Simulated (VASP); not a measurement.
Here is the system:

```
CELL_PARAMETERS angstrom
      0.00000     2.69180     2.69180
      2.69180     0.00000     2.69180
      2.69180     2.69180     0.00000
ATOMIC_POSITIONS crystal
  Yb 0.00000 0.00000 0.00000
```

The numbers are results of r2SCAN meta-GGA, VASP's PBE PAW potentials (set 64) (plane waves; VASP 6.6.1), not measurements. Run with 480 eV cut-off, 12×12×12 Γ-centred mesh, first-order Methfessel-Paxton smearing of 0.10 eV, potentials Yb_2.

The 4f electrons are frozen in the core of the lanthanide potential, so the levels of the full, non-magnetic 4f shell and their response to strain are missing.

Stress in GPa, positive for a compressed cell; the cube axes lie along x, y and z, and the ions stay on their sites.

| strain | σxx | σyy | σzz |
|---|---|---|---|
| none | -0.06 | -0.06 | -0.06 |
| εzz = -2.0 % | 0.32 | 0.32 | 0.38 |
| εzz = +1.5 % | -0.27 | -0.27 | -0.31 |
| εxx = +0.5 %, εyy = +0.5 %, εzz = +0.5 % | -0.29 | -0.29 | -0.29 |
| εyy = -2.0 % | 0.27 | 0.33 | 0.27 |
| εzz = +2.0 % | -0.34 | -0.34 | -0.39 |
| εxx = +1.5 %, εyy = +1.5 %, εzz = +1.5 % | -0.69 | -0.69 | -0.69 |

Problem. Fit C11 and C12 to these rows, and predict the stress for εxx = +4.0 %, εyy = +4.0 %, εzz = +4.0 %.

Solution. Least squares on Δσ_i = −C11 ε_i − C12 (ε_j + ε_k) over all components shown gives C11 = 17 GPa and C12 = 14 GPa, and so σxx, σyy, σzz = -1.89, -1.89, -1.89 GPa. The run gave -1.48, -1.48, -1.48 GPa; the difference holds the non-linear terms and numerical noise. The noise shows in the rows for εzz = -2.0 % and εyy = -2.0 %: they are equivalent by symmetry, yet the stress across the strained axis is 0.32 GPa in one and 0.27 GPa in the other. The stress along the strained axis shifts alike, from 0.38 to 0.33 GPa, so this noise blurs C11 and C12 themselves more than the small gap between them.

Left out are shears, moved atoms, failed runs and, from the fit, strains over 2.5 %.

The compound is Yb in the fcc structure.
